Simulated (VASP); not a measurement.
# BH5BrN (a cell with a defect) in VASP: a series of runs, part 2 of 2

VASP 6.6.1. Earlier steps stand in the parts before.

## Step 3: Single point, PBE

INCAR reads:

```
SYSTEM = BH5BrN
PREC = Accurate
ENCUT = 520
EDIFF = 1E-6
ISMEAR = -1
SIGMA = 0.05
LREAL = .False.
LASPH = .True.
NELM = 120
ALGO = Normal
ISIF = 2
LWAVE = .False.
LCHARG = .False.
GGA = PE
NBANDS = 34
GGA_COMPAT = .False.
```

KPOINTS reads:

```
Automatic mesh
0
Gamma
  3 3 2
  0 0 0
```

POSCAR reads:

```
BH5BrN
1.0
    3.4755520000      2.9759200000      0.0120060000
    3.5177230000     -3.0236440000      0.0196780000
   -0.0391920000      0.0107400000     -8.7329660000
Br B H N
2 2 10 2
Direct
    0.6386096786      0.3419022555      0.1605576044
    0.3567968090      0.6512405836      0.6642386807
    0.7846299887      0.0430986354      1.0146047016
    1.0647546278      0.4400465025      0.8489176162
   -0.0172124908      0.9466484327      0.4435613851
    0.1856168231      0.7655235937      0.3660153365
    0.6620916032      0.0139094609      0.8962396948
    0.3168193363      0.7628548976      0.4132806874
    0.2285743511      0.7612001296      0.9569107632
    0.7343042517      0.2204038321      0.4742100408
    0.0554228730      0.7281260517      0.1236434988
    0.9482804651      0.2564038257      0.6185369976
    0.2586851985      0.0060731659      0.1050871242
    0.7327228902     -0.0066886381      0.6035601710
    0.1096503366      0.8911422267      0.0488098040
    0.8782041006      0.0998925566      0.5480802747
```

Potentials or basis: VASP PAW PBE potentials, release 64 (Br, B, H, N).

Run with:

```sh
$ cat potpaw_PBE.64/Br/POTCAR potpaw_PBE.64/B/POTCAR potpaw_PBE.64/H/POTCAR potpaw_PBE.64/N/POTCAR > POTCAR
$ mpirun -np 1 vasp_std > vasp.out
```

Run time: 2.5 min. Hardware: 1 thread of Intel Xeon 8259CL, shared host; peak memory 0.31 GiB.

Results (log left out):

| Item | Value |
| --- | --- |
| Free energy | -63.6689 eV |
| Pressure | 1.6 GPa |
| Largest force | 4.688 eV/Å |
| Band gap on the k mesh | zero (bands 20 and 21 overlap by 0.30 eV) |

Forces on the atoms (eV/Å):
```
Br   0.260 -0.362 -0.586
Br  -0.288  0.737 -0.933
B    1.357  0.920  1.368
B   -0.092  0.130  0.465
H    1.092 -1.159 -2.987
H   -0.973 -0.792  1.665
H   -0.148  0.020 -0.144
H    0.878  0.984 -0.796
H   -0.569 -0.950 -0.455
H    0.254 -0.910 -0.010
H    1.021  0.360  0.538
H    0.956  0.750 -0.880
H   -0.244 -0.387  0.228
H   -0.590  0.469 -0.855
N   -1.124  0.168 -0.950
N   -1.789  0.021  4.333
```

Stress tensor (GPa, compression positive):
```
 0.49 -0.68 -2.29
-0.68  3.59 -2.35
-2.29 -2.35  0.83
```

Levels at points of the mesh, in eV from the Fermi level:
| k point | band 18 | band 19 | band 20 | band 21 | band 22 | band 23 |
| --- | --- | --- | --- | --- | --- | --- |
| (0.00, 0.00, 0.00) | -3.71 | -3.12 | -0.72 | -0.20 | 0.47 | 1.21 |
| (0.00, 0.00, 0.50) | -3.72 | -3.14 | -0.79 | -0.32 | 0.44 | 1.35 |

Caveat: the k points lie up to 0.46 Å⁻¹ apart.

## Step 4: Single point, PBE

INCAR is that of step 3.

KPOINTS reads:

```
regular mesh
0
Gamma
  3 3 2
  0 0 0
```

POSCAR reads:

```
BH5BrN
1.0
    3.4755520000      2.9759200000      0.0120060000
    3.5177230000     -3.0236440000      0.0196780000
   -0.0391920000      0.0107400000     -8.7329660000
Br B H N
2 2 10 2
Direct
    0.6379670548      0.3429122266      0.1625306064
    0.3595631159      0.6496315729      0.6653202778
    0.7533371666      0.0015803592      1.0213503252
    1.0989755117      0.5050784777      0.8159500717
   -0.0517346214      0.9892909084      0.4250106024
    0.3069253051      0.7915927879      0.3260362983
    0.6479351589     -0.0324250002      0.8955442000
    0.3031049625      0.6277008603      0.4035214354
    0.1747828353      0.7500755514      0.9524865240
    0.6944093011      0.2841558543      0.5090890881
    0.1561518101      0.7152982794      0.1343627581
    0.9924899152      0.2241748867      0.6359834846
    0.2555052317      0.0451603335      0.0980114042
    0.7601623409     -0.0317377932      0.6222438027
    0.1091730953      0.8820503718      0.0552064120
    0.8576997619      0.1049849121      0.5434007686
```

Run with:

```sh
$ cat potpaw_PBE.64/Br/POTCAR potpaw_PBE.64/B/POTCAR potpaw_PBE.64/H/POTCAR potpaw_PBE.64/N/POTCAR > POTCAR
$ mpirun -np 1 vasp_std > vasp.out
```

Run time: 2.5 min. Hardware: 1 thread of Intel Xeon 8259CL, shared host; peak memory 0.31 GiB.

It converged, with:

| Item | Value |
| --- | --- |
| Free energy | -63.3051 eV |
| Pressure | -3.3 GPa |
| Largest force | 3.778 eV/Å |
| Band gap on the k mesh | zero (bands 20 and 21 overlap by 0.20 eV) |

Forces in eV/Å, atoms in the order of the input:
```
Br  -0.281  0.278  0.577
Br   0.453  0.525  0.216
B    1.760  1.713 -0.860
B   -1.102  0.452  0.607
H    0.318 -1.508 -3.449
H   -2.008  1.534 -2.250
H    0.275 -0.047 -0.643
H    2.194 -1.837  2.241
H   -0.104  0.203  0.459
H   -0.492  1.321 -0.482
H   -0.123 -0.597  0.206
H   -0.473  0.027  0.670
H   -2.451 -0.056  1.182
H    0.744 -0.147  1.511
N    1.090 -1.773 -1.228
N    0.199 -0.088  1.241
```

Stress tensor (GPa, compression positive):
```
-3.96  0.86  1.58
 0.86 -1.48  1.19
 1.58  1.19 -4.31
```

Levels at points of the mesh, in eV from the Fermi level:
```csv
k point,band 18,band 19,band 20,band 21,band 22,band 23
"(0.00, 0.00, 0.00)",-4.09,-2.49,-0.80,-0.07,0.39,1.67
"(0.00, 0.00, 0.50)",-4.01,-2.55,-0.97,-0.16,0.36,1.87
```

Caveat: the k points lie up to 0.46 Å⁻¹ apart.

## Step 5: Molecular dynamics, PBE

INCAR reads:

```
SYSTEM = BH5BrN
PREC     = Normal         ! precision mode
ENCUT    = 440            ! plane-wave cutoff, eV
EDIFF    = 1E-5           ! SCF threshold, eV
ISMEAR   = -1             ! smearing method
SIGMA    = 0.05           ! smearing width, eV
LREAL    = .FALSE.        ! projectors in reciprocal space
LASPH    = .TRUE.         ! aspherical terms in the spheres
NELM     = 120            ! most SCF steps
ALGO     = Normal         ! electronic algorithm
ISIF     = 2              ! what is computed and relaxed
LWAVE    = .FALSE.        ! write WAVECAR
LCHARG   = .FALSE.        ! write CHGCAR
GGA      = PE             ! functional
NBANDS   = 34             ! bands
IBRION   = 0              ! ionic algorithm
NSW      = 40             ! ionic steps
POTIM    = 0.5            ! step
TEBEG    = 100.0        
TEEND    = 100.0        
ISYM     = 0            
NELMIN   = 4            
RANDOM_SEED= 938645 0 0   
MDALGO   = 3            
LANGEVIN_GAMMA= 10 10 10 10  
GGA_COMPAT= .FALSE.      
MAXMIX   = 40
```

KPOINTS reads:

```
regular mesh
0
G
  3 3 2
  0 0 0
```

POSCAR reads:

```
BH5BrN
1.0
    3.4755520000      2.9759200000      0.0120060000
    3.5177230000     -3.0236440000      0.0196780000
   -0.0391920000      0.0107400000     -8.7329660000
Br B H N
2 2 10 2
Direct
    0.6398070000      0.3404390000      0.1571440000
    0.3515020000      0.6545110000      0.6637520000
    0.8739940000      0.1483820000      0.9782480000
    0.9881920000      0.3025720000      0.9140490000
    0.1323320000      0.8555340000      0.4758610000
    0.0328880000      0.6886260000      0.4035880000
    0.6873100000      0.0245390000      0.9095920000
    0.3152490000      0.9645280000      0.4068310000
    0.2097170000      0.7970760000      0.9438820000
    0.7942560000      0.2060420000      0.4521070000
    0.0363480000      0.7284770000      0.1146690000
    0.9803890000      0.2605470000      0.6178760000
    0.2514420000      0.0006430000      0.1308000000
    0.7459280000      0.0091290000      0.6285950000
    0.0987830000      0.8945390000      0.0447550000
    0.8878100000      0.1024730000      0.5496000000
```

Run with:

```sh
$ cat potpaw_PBE.64/Br/POTCAR potpaw_PBE.64/B/POTCAR potpaw_PBE.64/H/POTCAR potpaw_PBE.64/N/POTCAR > POTCAR
$ mpirun -np 1 vasp_std > vasp.out
```

Wall time 16 min (1 thread of Intel Xeon 8259CL, shared host); peak memory 0.27 GiB.

The path:
| step | potential energy change (eV) | largest force (eV/Å) | pressure (GPa) | volume (Å³) | temperature (K) |
| --- | --- | --- | --- | --- | --- |
| 1 | 0.0000 | 42.4215 | 10.65 | 183.19 | 130 |
| 2 | -0.7307 | 39.4190 | 10.44 | 183.19 | 477 |
| 3 | -2.0620 | 33.6407 | 9.80 | 183.19 | 1100 |
| 4 | -3.6375 | 26.5344 | 8.99 | 183.19 | 1838 |
| 5 | -5.1334 | 19.8203 | 8.31 | 183.19 | 2533 |
| 6 | -6.3403 | 13.9994 | 7.92 | 183.19 | 3091 |
| 7 | -7.1843 | 9.3595 | 7.79 | 183.19 | 3486 |
| 8 | -7.6846 | 5.8919 | 7.82 | 183.19 | 3711 |
| 9 | -7.9257 | 4.3477 | 7.82 | 183.19 | 3804 |
| 10 | -8.0286 | 5.6599 | 7.60 | 183.19 | 3821 |
| 11 | -8.0947 | 6.0591 | 7.05 | 183.19 | 3816 |
| 12 | -8.1693 | 5.2953 | 6.13 | 183.19 | 3830 |
| 13 | -8.2246 | 4.5074 | 4.94 | 183.19 | 3830 |
| 14 | -8.2119 | 4.9439 | 3.66 | 183.19 | 3780 |
| 15 | -8.1079 | 5.2192 | 2.43 | 183.19 | 3694 |
| 16 | -7.9384 | 5.3697 | 1.31 | 183.19 | 3583 |
| 17 | -7.7496 | 5.4003 | 0.34 | 183.19 | 3440 |
| 18 | -7.5898 | 5.3417 | -0.46 | 183.19 | 3313 |
| 19 | -7.4888 | 5.2085 | -1.12 | 183.19 | 3244 |
| 20 | -7.4519 | 5.0071 | -1.65 | 183.19 | 3211 |
| 21 | -7.4748 | 4.7545 | -2.00 | 183.19 | 3199 |
| 22 | -7.5422 | 4.4587 | -2.17 | 183.19 | 3203 |
| 23 | -7.6398 | 4.1295 | -2.10 | 183.19 | 3207 |
| 24 | -7.7562 | 3.7689 | -1.83 | 183.19 | 3219 |
| 25 | -7.8717 | 3.3924 | -1.37 | 183.19 | 3241 |
| 26 | -7.9677 | 3.0305 | -0.70 | 183.19 | 3253 |
| 27 | -8.0281 | 2.7553 | 0.07 | 183.19 | 3242 |
| 28 | -8.0411 | 3.0510 | 0.86 | 183.19 | 3208 |
| 29 | -8.0102 | 3.2301 | 1.59 | 183.19 | 3158 |
| 30 | -7.9380 | 3.7189 | 2.15 | 183.19 | 3082 |
| 31 | -7.8444 | 5.1833 | 2.50 | 183.19 | 2995 |
| 32 | -7.7712 | 6.1886 | 2.50 | 183.19 | 2910 |
| 33 | -7.7596 | 6.2682 | 2.10 | 183.19 | 2861 |
| 34 | -7.8128 | 5.3648 | 1.39 | 183.19 | 2862 |
| 35 | -7.8910 | 4.5484 | 0.49 | 183.19 | 2870 |
| 36 | -7.9461 | 4.3379 | -0.42 | 183.19 | 2860 |
| 37 | -7.9636 | 4.0190 | -1.24 | 183.19 | 2849 |
| 38 | -7.9524 | 3.6729 | -1.85 | 183.19 | 2836 |
| 39 | -7.9342 | 3.3345 | -2.22 | 183.19 | 2804 |
| 40 | -7.9265 | 3.1955 | -2.32 | 183.19 | 2767 |

Caveat: the k points lie up to 0.46 Å⁻¹ apart; the cutoff is under 1.25 times the usual one of these potentials, so pressure, stress and relaxed cells hold a basis-set (Pulay) error; atoms lie so close that the PAW spheres overlap strongly, which falsifies energies and pressures.

## Step 6: Overview

| task | cell | cutoff (eV) | gap on the mesh (eV) | pressure (GPa) | largest force (eV/Å) |
| --- | --- | --- | --- | --- | --- |
| single point | as given, atomic positions A | 520 | 0.31 | 4.4 | 4.81 |
| single point | as given, atomic positions B | 520 | none | 1.6 | 4.69 |
| single point | as given, atomic positions C | 520 | none | -3.3 | 3.78 |
| molecular dynamics | as given, atomic positions D | 440 | - | - | - |

Alike in all rows: level PBE; potentials or basis VASP PAW PBE potentials, release 64 (Br, B, H, N); no spin polarisation; k mesh 3 × 3 × 2; smearing fermi-dirac 0.05 eV.

Caveats: all runs use coarse meshes; the cutoff is under 1.25 times the usual one of these potentials, so pressure, stress and relaxed cells hold a basis-set (Pulay) error (at least some runs); atoms lie so close that the PAW spheres overlap strongly, which falsifies energies and pressures (at least some runs).

Total energies depend on the potentials used, so only differences within one code and one set of settings carry meaning.
